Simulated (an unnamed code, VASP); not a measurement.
# RePd (Re-Pd-Pd-Re stack, (100) layers): VASP beside the unnamed code, part 2 of 3

Wanted: the spread between two codes on one cell, functional and k mesh. The cell is taken from a series of runs on this material, whose earlier steps may have relaxed, scaled, displaced or heated it; both programs get it as it stands.

VASP 6.6.1 and the unnamed code.

So far: The structure; VASP: zone-centre phonons, PBE.

## (2) VASP: zone-centre phonons, PBE (continued)

Level of this step: PBE; plane waves and PAW (Re, Pd) (VASP).

From OUTCAR (step 2):

```text
ion  position               nearest neighbor table
   1  0.000  0.000  0.150-   3 2.73   3 2.73   3 2.73   3 2.73
   2  0.500  0.500  0.325-   4 2.73   4 2.73   4 2.73   4 2.73
   3  0.500  0.500  0.206-   1 2.73   1 2.73   1 2.73   1 2.73   4 2.90   4 2.90   4 2.90   4 2.90

  LATTYP: Found a simple tetragonal cell.
 ALAT       =     2.6263474178
 C/A-ratio  =    13.5054484938

 Subroutine GETGRP returns: Found 16 space group operations
 (whereof  8 operations were pure point group operations)

The static configuration has the point symmetry C_4v.
 The point group associated with its full space group is D_4h.

 Found     10 irreducible k-points:

   k-points           NKPTS =     10   k-points in BZ     NKDIM =     10   number of bands    NBANDS=     23

   dimension x,y,z NGX =    24 NGY =   24 NGZ =  288
   dimension x,y,z NGXF=    48 NGYF=   48 NGZF=  576

   ENCUT  =  600.0 eV  44.10 Ry    6.64 a.u.   5.25  5.25 70.84*2*pi/ulx,y,z

   NELECT =      34.0000    total number of electrons

 k-points in reciprocal lattice and weights: Automatic mesh
   0.00000000  0.00000000  0.00000000       0.028
   0.16666667  0.00000000  0.00000000       0.111
   0.33333333  0.00000000  0.00000000       0.111
   0.50000000  0.00000000  0.00000000       0.056
   0.16666667  0.16666667  0.00000000       0.111
   0.33333333  0.16666667  0.00000000       0.222
   0.50000000  0.16666667  0.00000000       0.111
   0.33333333  0.33333333  0.00000000       0.111
   0.50000000  0.33333333  0.00000000       0.111
   0.50000000  0.50000000  0.00000000       0.028

 average (electrostatic) potential at core
       1 -49.5384       2 -49.5384       3 -82.7391       4 -82.7391

  Total       -1.0682924     -1.0682924      0.4392847      0.0000000     -0.0000000      0.0000000
  in kB       -6.9957645     -6.9957645      2.8766771      0.0000000     -0.0000000      0.0000000
  external PRESSURE =      -3.7049506 kB  Pullay stress =       0.0000000 kB

  energy-cutoff  :      600.00
  volume of cell :      244.66
      direct lattice vectors                 reciprocal lattice vectors
     2.626347418  0.000000000  0.000000000     0.380756938  0.000000000  0.000000000
     0.000000000  2.626347418  0.000000000     0.000000000  0.380756938  0.000000000
     0.000000000  0.000000000 35.469999778     0.000000000  0.000000000  0.028192839

 POSITION                                       TOTAL-FORCE (eV/Angst)
 -----------------------------------------------------------------------------------
      0.00000      0.00000      5.30314         0.000000      0.000000     -0.079388
      1.31317      1.31317     11.53186        -0.000000     -0.000000      0.079388
      1.31317      1.31317      7.30562         0.000000      0.000000      0.010905
      0.00000      0.00000      9.52938         0.000000     -0.000000     -0.010905
 -----------------------------------------------------------------------------------
    total drift:                                0.000000     -0.000000     -0.000017

 Eigenvectors and eigenvalues of the dynamical matrix
 ----------------------------------------------------

   1 f  =    6.034248 THz    37.914298 2PiTHz  201.280845 cm-1    24.955633 meV
             X         Y         Z           dx          dy          dz
      0.000000  0.000000  5.303136    -0.000000   -0.000000    0.274868
      1.313174  1.313174 11.531864     0.000000    0.000000   -0.274868
      1.313174  1.313174  7.305625     0.000000    0.000000   -0.651497
      0.000000  0.000000  9.529375    -0.000000   -0.000000    0.651497

   2 f  =    4.954395 THz    31.129384 2PiTHz  165.260842 cm-1    20.489724 meV
             X         Y         Z           dx          dy          dz
      0.000000  0.000000  5.303136    -0.000000   -0.000000    0.426649
      1.313174  1.313174 11.531864     0.000000    0.000000    0.426649
      1.313174  1.313174  7.305625     0.000000    0.000000   -0.563889
      0.000000  0.000000  9.529375    -0.000000   -0.000000   -0.563889

   3 f  =    3.890637 THz    24.445595 2PiTHz  129.777691 cm-1    16.090376 meV
             X         Y         Z           dx          dy          dz
      0.000000  0.000000  5.303136    -0.305399   -0.118818   -0.000000
      1.313174  1.313174 11.531864     0.305399    0.118818    0.000000
      1.313174  1.313174  7.305625     0.583951    0.227190   -0.000000
      0.000000  0.000000  9.529375    -0.583951   -0.227190    0.000000

   4 f  =    3.890637 THz    24.445595 2PiTHz  129.777691 cm-1    16.090376 meV
             X         Y         Z           dx          dy          dz
      0.000000  0.000000  5.303136     0.118818   -0.305399   -0.000000
      1.313174  1.313174 11.531864    -0.118818    0.305399   -0.000000
      1.313174  1.313174  7.305625    -0.227190    0.583951    0.000000
      0.000000  0.000000  9.529375     0.227190   -0.583951    0.000000

   5 f  =    3.267352 THz    20.529378 2PiTHz  108.987132 cm-1    13.512676 meV
             X         Y         Z           dx          dy          dz
      0.000000  0.000000  5.303136     0.233426   -0.356988    0.000000
      1.313174  1.313174 11.531864     0.233426   -0.356988    0.000000
      1.313174  1.313174  7.305625    -0.308647    0.472027   -0.000000
      0.000000  0.000000  9.529375    -0.308647    0.472027    0.000000

   6 f  =    3.267352 THz    20.529378 2PiTHz  108.987132 cm-1    13.512676 meV
             X         Y         Z           dx          dy          dz
      0.000000  0.000000  5.303136     0.356988    0.233426   -0.000000
      1.313174  1.313174 11.531864     0.356988    0.233426    0.000000
      1.313174  1.313174  7.305625    -0.472027   -0.308647   -0.000000
      0.000000  0.000000  9.529375    -0.472027   -0.308647    0.000000

   7 f  =    2.298197 THz    14.439998 2PiTHz   76.659600 cm-1     9.504575 meV
             X         Y         Z           dx          dy          dz
      0.000000  0.000000  5.303136    -0.000000   -0.000000   -0.651497
      1.313174  1.313174 11.531864    -0.000000   -0.000000    0.651497
      1.313174  1.313174  7.305625     0.000000    0.000000   -0.274868
      0.000000  0.000000  9.529375     0.000000    0.000000    0.274868

   8 f  =    1.151003 THz     7.231962 2PiTHz   38.393311 cm-1     4.760162 meV
             X         Y         Z           dx          dy          dz
      0.000000  0.000000  5.303136     0.622758   -0.069186    0.000000
      1.313174  1.313174 11.531864    -0.622758    0.069186   -0.000000
      1.313174  1.313174  7.305625     0.325695   -0.036183    0.000000
      0.000000  0.000000  9.529375    -0.325695    0.036183   -0.000000

   9 f  =    1.151003 THz     7.231962 2PiTHz   38.393311 cm-1     4.760162 meV
             X         Y         Z           dx          dy          dz
      0.000000  0.000000  5.303136     0.069186    0.622758   -0.000000
      1.313174  1.313174 11.531864    -0.069186   -0.622758   -0.000000
      1.313174  1.313174  7.305625     0.036183    0.325695   -0.000000
      0.000000  0.000000  9.529375    -0.036183   -0.325695   -0.000000

  10 f/i=    0.000625 THz     0.003926 2PiTHz    0.020843 cm-1     0.002584 meV
             X         Y         Z           dx          dy          dz
      0.000000  0.000000  5.303136    -0.554793    0.101377    0.000000
      1.313174  1.313174 11.531864    -0.554793    0.101377    0.000000
      1.313174  1.313174  7.305625    -0.419582    0.076670    0.000000
      0.000000  0.000000  9.529375    -0.419582    0.076670    0.000000

  11 f/i=    0.000625 THz     0.003926 2PiTHz    0.020843 cm-1     0.002584 meV
             X         Y         Z           dx          dy          dz
      0.000000  0.000000  5.303136    -0.101377   -0.554793   -0.000000
      1.313174  1.313174 11.531864    -0.101377   -0.554793   -0.000000
      1.313174  1.313174  7.305625    -0.076670   -0.419582   -0.000000
      0.000000  0.000000  9.529375    -0.076670   -0.419582   -0.000000

  12 f/i=    0.001992 THz     0.012517 2PiTHz    0.066451 cm-1     0.008239 meV
             X         Y         Z           dx          dy          dz
      0.000000  0.000000  5.303136    -0.000000   -0.000000    0.563889
      1.313174  1.313174 11.531864    -0.000000   -0.000000    0.563889
      1.313174  1.313174  7.305625    -0.000000   -0.000000    0.426649
      0.000000  0.000000  9.529375    -0.000000   -0.000000    0.426649

 ELASTIC MODULI CONTR FROM IONIC RELAXATION (kBar)
 Direction    XX          YY          ZZ          XY          YZ          ZX
 --------------------------------------------------------------------------------
 XX        -267.5283   -267.5283   -383.9703      0.0000      0.0000      0.0000
 YY        -267.5283   -267.5283   -383.9703      0.0000      0.0000      0.0000
 ZZ        -383.9703   -383.9703   -599.7149      0.0000      0.0000      0.0000
 XY           0.0000      0.0000      0.0000      0.0000      0.0000      0.0000
 YZ           0.0000      0.0000      0.0000      0.0000   -156.1188     -0.0000
 ZX           0.0000      0.0000      0.0000      0.0000     -0.0000   -190.0572
 --------------------------------------------------------------------------------
```

The data set Re keeps the semicore shell frozen, which is cheaper and a little less accurate.

(Continued in part 3 of 3.)

[Lines on the potential files, build, host, timing and source positions are cut from VASP's logs without a mark.]

[Logs are printed without paths, hosts, clocks, repeated set-up lines and the standing remarks that a program may print on its own settings, such as how far it seeks lower states.]

[Hosts, paths, dates, database ids (printed as entryN), source tags and the programs' standing remarks are cut or masked in the printed files.]

[VASP runs that did not converge can be left out without a line of their own.]
